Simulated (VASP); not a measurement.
Here is the system:

```yaml
crystal:
  lattice:
    - [0.00000, 1.73813, 1.73813]
    - [1.73813, 0.00000, 1.73813]
    - [1.73813, 1.73813, 0.00000]
  atoms:
    - { symbol: Ni, position: [0.00000, 0.00000, 0.00000], spin: 0.8 }
```

Calculation: r2SCAN meta-GGA, VASP's PBE PAW potentials (set 64) (plane waves; VASP). Run with 480 eV cut-off, 22×22×22 Γ-centred mesh, first-order Methfessel-Paxton smearing of 0.10 eV, potentials Ni.

Stress in GPa, positive for a compressed cell; the cube axes lie along x, y and z, and the ions stay on their sites.

```json
[
 {"strain": "none", "σxx": "0.41", "σyy": "0.41", "σzz": "0.41"},
 {"strain": "εxx = +0.5 %, εyy = +0.5 %", "σxx": "-1.89", "σyy": "-1.89", "σzz": "-1.25"},
 {"strain": "εxx = -0.5 %, εyy = -0.5 %", "σxx": "2.85", "σyy": "2.85", "σzz": "2.18"},
 {"strain": "εxx = +1.0 %, εyy = +1.0 %", "σxx": "-3.96", "σyy": "-3.96", "σzz": "-2.73"},
 {"strain": "εxx = -1.0 %, εyy = -1.0 %", "σxx": "5.44", "σyy": "5.44", "σzz": "4.05"},
 {"strain": "εxx = +1.5 %, εyy = +1.5 %", "σxx": "-6.02", "σyy": "-6.02", "σzz": "-4.24"},
 {"strain": "εxx = -1.5 %, εyy = -1.5 %", "σxx": "8.20", "σyy": "8.20", "σzz": "6.04"},
 {"strain": "εxx = +2.0 %, εyy = +2.0 %", "σxx": "-7.98", "σyy": "-7.98", "σzz": "-5.69"},
 {"strain": "εxx = -2.0 %, εyy = -2.0 %", "σxx": "11.13", "σyy": "11.13", "σzz": "8.10"}
]
```

Q: Fit C11 and C12 to these rows, and predict the stress for εxx = -3.0 %, εyy = -3.0 %.

A: Least squares on Δσ_i = −C11 ε_i − C12 (ε_j + ε_k) over all components shown gives C11 = 304 GPa and C12 = 172 GPa, and so σxx, σyy, σzz = 14.67, 14.67, 10.71 GPa. The run gave 17.63, 17.63, 12.51 GPa; the difference holds the non-linear terms and numerical noise.

Left out are shears, moved atoms, failed runs and, from the fit, strains over 2.5 %.

The compound is Ni in the fcc structure. The spin order is the one that the start imposed; others were not tried in this run.
